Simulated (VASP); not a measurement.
Method: PBEsol GGA, VASP's PBE PAW potentials (set 64) (plane waves; VASP 6.6.1).

Input for VASP

KPOINTS:
```
Automatic mesh
0
Gamma
7 7 4
0 0 0
```

### POSCAR
```
HfS2
1
    1.7943540918    -3.1079122453     0.0000000000
    1.7943540918     3.1079122453     0.0000000000
    0.0000000000     0.0000000000     5.9074482923
Hf S
1 2
Direct
 -0.0000000000   0.0000000000   0.0000000000
  0.3333330000   0.6666670000   0.2448124029
  0.6666670000   0.3333330000   0.7551875971
```

**INCAR**
```
# general
SYSTEM   = HfS2
PREC     = Accurate
ENCUT    = 400
LREAL    = .FALSE.
LASPH    = .TRUE.

# electronic loop
EDIFF    = 1E-8
NELM     = 100
ALGO     = Normal
LMAXMIX  = 6

# smearing
ISMEAR   = 0
SIGMA    = 0.01

# functional
GGA      = PS

# output
LWAVE    = .FALSE.
LCHARG   = .FALSE.

# other
LEPSILON = .TRUE.
```

POTCAR, in this order: Hf_pv S (PBE.64 set). Program: vasp_std.

The run wrote:

### OUTCAR
```
 ion  position               nearest neighbor table
   1  0.000  0.000  0.000-   2 2.53   3 2.53   3 2.53   2 2.53   3 2.53   2 2.53
   2  0.333  0.667  0.245-   1 2.53   1 2.53   1 2.53
   3  0.667  0.333  0.755-   1 2.53   1 2.53   1 2.53
  LATTYP: Found a hexagonal cell.
 ALAT       =     3.5887080031
 C/A-ratio  =     1.6461211910
 Subroutine PRICEL returns:
 Original cell was already a primitive cell.
 Subroutine GETGRP returns: Found 12 space group operations
The static configuration has the point symmetry D_3d.
The dynamic configuration has the point symmetry D_3d.
 Subroutine INISYM returns: Found 12 space group operations
 Subroutine IBZKPT returns following result:
 Found     28 irreducible k-points:

 Following reciprocal coordinates:
            Coordinates               Weight
  0.000000  0.000000  0.000000      1.000000
  0.142857  0.000000  0.000000      6.000000
  0.285714  0.000000  0.000000      6.000000
  0.428571 -0.000000  0.000000      6.000000
  0.142857  0.142857  0.000000      6.000000
  0.285714  0.142857  0.000000     12.000000
  0.428571  0.142857  0.000000      6.000000
  0.285714  0.285714  0.000000      6.000000
  0.000000  0.000000  0.250000      2.000000
  0.142857  0.000000  0.250000      6.000000
  0.000000  0.142857  0.250000      6.000000
  0.285714  0.000000  0.250000      6.000000
  0.000000  0.285714  0.250000      6.000000
  0.428571 -0.000000  0.250000      6.000000
 -0.000000  0.428571  0.250000      6.000000
  0.142857  0.142857  0.250000     12.000000
  0.285714  0.142857  0.250000     12.000000
 -0.142857  0.428571  0.250000     12.000000
  0.428571  0.142857  0.250000     12.000000
  0.285714  0.285714  0.250000     12.000000
  0.000000  0.000000  0.500000      1.000000
  0.142857  0.000000  0.500000      6.000000
  0.285714  0.000000  0.500000      6.000000
  0.428571 -0.000000  0.500000      6.000000
  0.142857  0.142857  0.500000      6.000000
  0.285714  0.142857  0.500000     12.000000
  0.428571  0.142857  0.500000      6.000000
  0.285714  0.285714  0.500000      6.000000
 Subroutine IBZKPT_HF returns following result:
   k-points           NKPTS =     28   k-points in BZ     NKDIM =     28   number of bands    NBANDS=     15
   number of dos      NEDOS =    301   number of ions     NIONS =      3
   total plane-waves  NPLWV =  23040
   dimension x,y,z NGX =    24 NGY =   24 NGZ =   40
   dimension x,y,z NGXF=    48 NGYF=   48 NGZF=   80
   ions per type =               1   2
   PREC   = accura    normal or accurate (medium, high low for compatibility)
   ISTART =      0    job   : 0-new  1-cont  2-samecut
   ICHARG =      2    charge: 1-file 2-atom 10-const
   ISPIN  =      1    spin polarized calculation?
   LNONCOLLINEAR =      F non collinear calculations
   LSORBIT =      F    spin-orbit coupling
   INIWAV =      1    electr: 0-lowe 1-rand  2-diag
   ENCUT  =  400.0 eV  29.40 Ry    5.42 a.u.   5.85  5.85  9.63*2*pi/ulx,y,z
   NELM   =    100;   NELMIN=  2; NELMDL= -5     # of ELM steps
   EDIFF  = 0.1E-07   stopping-criterion for ELM
   LREAL  =      F    real-space projection
   NLSPLINE    = F    spline interpolate recip. space projectors
   LMAXMIX     =    6 max onsite mixed and CHGCAR
   VOSKOWN=      0    Vosko Wilk Nusair interpolation
   EDIFFG = 0.1E-06   stopping-criterion for IOM
   NSW    =      0    number of steps for IOM
   NBLOCK =      1;   KBLOCK =      1    inner block; outer block
   IBRION =     -1    ionic relax: 0-MD 1-quasi-New 2-CG
   NFREE  =      0    steps in history (QN), initial steepest desc. (CG)
   ISIF   =      2    stress and relaxation
   ISYM   =      2    0-nonsym 1-usesym 2-fastsym
   TEIN   =    0.0    initial temperature
...
```

### OUTCAR
```


 HEAD OF MICROSCOPIC STATIC DIELECTRIC TENSOR (INDEPENDENT PARTICLE, excluding Hartree and local field effects)
 ------------------------------------------------------
          13.135860     0.000000     0.000000
          -0.000000    13.135858     0.000000
           0.000000    -0.000000     8.151637
 ------------------------------------------------------

 MACROSCOPIC STATIC DIELECTRIC TENSOR (including local field effects in DFT)
 ------------------------------------------------------
          12.315185     0.000000     0.000000
           0.000000    12.315184     0.000000
           0.000000    -0.000000     5.459657
 ------------------------------------------------------

 PIEZOELECTRIC TENSOR (including local field effects)  for field in x, y, z        (e  Angst)
          XX          YY          ZZ          XY          YZ          ZX
  --------------------------------------------------------------------------------
  x     0.00000     0.00000     0.00000     0.00000     0.00000     0.00000
  y     0.00000     0.00000     0.00000     0.00000     0.00000     0.00000
  z     0.00000     0.00000     0.00000     0.00000     0.00000     0.00000

 PIEZOELECTRIC TENSOR (including local field effects)  for field in x, y, z        (C/m^2)
          XX          YY          ZZ          XY          YZ          ZX
  --------------------------------------------------------------------------------
  x     0.00000     0.00000     0.00000     0.00000     0.00000     0.00000
  y     0.00000     0.00000     0.00000     0.00000     0.00000     0.00000
  z     0.00000     0.00000     0.00000     0.00000     0.00000     0.00000

 BORN EFFECTIVE CHARGES (including local field effects) (in |e|, cummulative output)
 ---------------------------------------------------------------------------------
 ion    1
    1     7.28251     0.00000     0.00000
    2     0.00000     7.28251     0.00000
    3     0.00000    -0.00000     1.90479
 ion    2
    1    -3.64125     0.00000     0.00000
    2     0.00000    -3.64125    -0.00000
    3     0.00000     0.00000    -0.95239
 ion    3
    1    -3.64125     0.00000     0.00000
    2     0.00000    -3.64125    -0.00000
    3     0.00000    -0.00000    -0.95239
```
(Selected blocks of OUTCAR.)

The dielectric response may not be converged in the k-mesh; for small gaps it tends to come out too large. Tensors are in the Cartesian frame of the cell as typed. Without a dispersion term in the relaxation, distances and binding between the weakly bound layers, chains or molecules are unreliable, and so is what depends on them.

The compound is HfS2 in the 1T layered structure. It was relaxed first.
